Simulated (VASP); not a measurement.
VASP ran on this input.

**KPOINTS**
```
Automatic mesh
0
Gamma
2 2 2
0 0 0
```

POSCAR:
```
Be
1
    1.1679000000    -2.0228620000     0.0000000000
    1.1679000000     2.0228620000     0.0000000000
    0.0000000000     0.0000000000     3.6516000000
Be
2
Direct
  0.3333330000   0.6666670000   0.2500000000
  0.6666670000   0.3333330000   0.7500000000
```

INCAR:
```
SYSTEM = Be
PREC = Accurate
ENCUT = 400
EDIFF = 1E-6
NELM = 25
ALGO = VeryFast
LREAL = .FALSE.
LASPH = .TRUE.
ISMEAR = 1
SIGMA = 0.1
GGA = PE
LWAVE = .FALSE.
LCHARG = .FALSE.
ISIF = 2
HFSCREEN = 0.2
AEXX = 0.25
LHFCALC = .TRUE.
PRECFOCK = Fast
ISYM = 3
```

POTCAR, in this order: Be (PBE.64 set). Program: vasp_std.

The run wrote:

**standard output**
```
 POSCAR found type information on POSCAR Be
 POSCAR found :  1 types and       2 ions
 Reading from existing POTCAR
 Reading from existing POTCAR
 LDA part: xc-table for (Slater+PW92), standard interpolation
 POSCAR, INCAR and KPOINTS ok, starting setup
 WAVECAR not read
 entering main loop
       N       E                     dE             d eps       ncg     rms          rms(c)
RMM:   1    -0.183705748355E+02   -0.18371E+02   -0.69911E+02    24   0.331E+02
RMM:   2    -0.287288690793E+02   -0.10358E+02   -0.69218E+01    24   0.662E+01
RMM:   3    -0.309143516797E+02   -0.21855E+01   -0.51107E+00    24   0.176E+01
RMM:   4    -0.314814457542E+02   -0.56709E+00   -0.23954E+00    24   0.144E+01
RMM:   5    -0.315395293053E+02   -0.58084E-01   -0.26290E-01    24   0.509E+00
RMM:   6    -0.315525233127E+02   -0.12994E-01   -0.58961E-02    24   0.238E+00
RMM:   7    -0.315532593158E+02   -0.73600E-03   -0.31913E-02    24   0.128E+00
RMM:   8    -0.315541968679E+02   -0.93755E-03   -0.27587E-02    24   0.101E+00
RMM:   9    -0.315540168292E+02    0.18004E-03   -0.26356E-02    69   0.893E-01
RMM:  10    -0.315539583092E+02    0.58520E-04   -0.28678E-02    71   0.651E-01
RMM:  11    -0.315547614107E+02   -0.80310E-03   -0.27417E-02    70   0.578E-01
RMM:  12    -0.315549377975E+02   -0.17639E-03   -0.26978E-02    66   0.566E-01    0.131E+00
RMM:  13     0.301846286411E+01    0.34573E+02   -0.33161E-01    85   0.779E+00    0.865E-01
RMM:  14     0.303895596519E+01    0.20493E-01   -0.25026E-02    63   0.566E-01    0.524E-01
RMM:  15     0.304045012597E+01    0.14942E-02   -0.25373E-02    64   0.498E-01    0.310E-01
RMM:  16     0.304052441333E+01    0.74287E-04   -0.24987E-02    70   0.535E-01    0.189E-01
RMM:  17     0.304040145899E+01   -0.12295E-03   -0.24228E-02    65   0.427E-01    0.115E-01
RMM:  18     0.304040722129E+01    0.57623E-05   -0.24406E-02    69   0.443E-01    0.686E-02
RMM:  19     0.304030718502E+01   -0.10004E-03   -0.24380E-02    68   0.421E-01    0.406E-02
RMM:  20     0.304026391255E+01   -0.43272E-04   -0.24302E-02    60   0.426E-01    0.245E-02
RMM:  21     0.304023499716E+01   -0.28915E-04   -0.24357E-02    58   0.425E-01    0.147E-02
RMM:  22     0.304021344709E+01   -0.21550E-04   -0.24389E-02    60   0.425E-01    0.886E-03
RMM:  23     0.304021655849E+01    0.31114E-05   -0.24426E-02    62   0.424E-01    0.535E-03
RMM:  24     0.304021924643E+01    0.26879E-05   -0.24549E-02    54   0.425E-01    0.323E-03
RMM:  25     0.304021614880E+01   -0.30976E-05   -0.24551E-02    56   0.424E-01

 -----------------------------------------------------------------------------
|                                                                             |
|           W    W    AA    RRRRR   N    N  II  N    N   GGGG   !!!           |
|           W    W   A  A   R    R  NN   N  II  NN   N  G    G  !!!           |
|           W    W  A    A  R    R  N N  N  II  N N  N  G       !!!           |
|           W WW W  AAAAAA  RRRRR   N  N N  II  N  N N  G  GGG   !            |
|           WW  WW  A    A  R   R   N   NN  II  N   NN  G    G                |
|           W    W  A    A  R    R  N    N  II  N    N   GGGG   !!!           |
|                                                                             |
|     The electronic self-consistency was not achieved in the given           |
|     number of steps (NELM). The forces and other quantities evaluated       |
|     might not be reliable so examine the results carefully. If you find     |
|     spurious results, we suggest increasing NELM, if you were close to      |
|     convergence or switching to a different ALGO or adjusting the           |
|     density mixing parameters otherwise.                                    |
|                                                                             |
 -----------------------------------------------------------------------------

   1 F= 0.30402161E+01 E0= 0.30394914E+01  d E =0.217427E-02
```

### OUTCAR
```
------------------------ aborting loop EDIFF was not reached (unconverged)  ----------------------------
  FORCE on cell =-STRESS in cart. coord.  units (eV):
  Direction    XX          YY          ZZ          XY          YZ          ZX
  --------------------------------------------------------------------------------------
  Total        0.0758081      0.0758080     -5.6890702      0.0000000      0.0000000      0.0000000
  in kB        7.0394843      7.0394833   -528.2831567      0.0000000      0.0000000      0.0000000
  external PRESSURE =    -171.4013964 kB  Pullay stress =       0.0000000 kB
  volume of cell :       17.25
      direct lattice vectors                 reciprocal lattice vectors
     1.167900000 -2.022862000  0.000000000     0.428118846 -0.247174548  0.000000000
     1.167900000  2.022862000  0.000000000     0.428118846  0.247174548  0.000000000
     0.000000000  0.000000000  3.651600000     0.000000000  0.000000000  0.273852558
 POSITION                                       TOTAL-FORCE (eV/Angst)
 -----------------------------------------------------------------------------------
      1.16790      0.67429      0.91290         0.000000     -0.000000      0.000000
      1.16790     -0.67429      2.73870        -0.000000      0.000000     -0.000000
 -----------------------------------------------------------------------------------
    total drift:                                0.000000      0.000000     -0.000007
  FREE ENERGIE OF THE ION-ELECTRON SYSTEM (eV)
  ---------------------------------------------------
  free  energy   TOTEN  =         3.0402161488 eV

  energy  without entropy=        3.0380418792  energy(sigma->0) =        3.03949139

  exchange ACFDT corr.  =         0.00000008  see jH, gK, PRB 81, 115126
```
(Selected blocks of OUTCAR.)

Read input and log: which fault does this run have?
A. LEPSILON was set with a meta-GGA
B. LEPSILON was set for a metal
C. LDAUL, LDAUU and LDAUJ hold more entries than there are species
D. a hybrid functional was run with ALGO = VeryFast

D, a hybrid functional was run with ALGO = VeryFast. Convergence was not reached. Against the sound run, the energy per atom (σ→0) increases by 5.339 eV/atom; the pressure rises by 0.91 GPa.

To mend it, set ALGO = Normal.

The mended run (HSE06 screened hybrid, plane waves, VASP's PBE PAW potentials (set 64)) converges, and its OSZICAR ends with
```
   1 F= -.76370777E+01 E0= -.76378025E+01  d E =0.217439E-02
```

The compound is Be in the hcp structure. The cell was not relaxed at this level. The 2×2×2 mesh is far too coarse for a metal, so the energies and pressures of both runs serve only to compare them with each other, not as properties of beryllium.
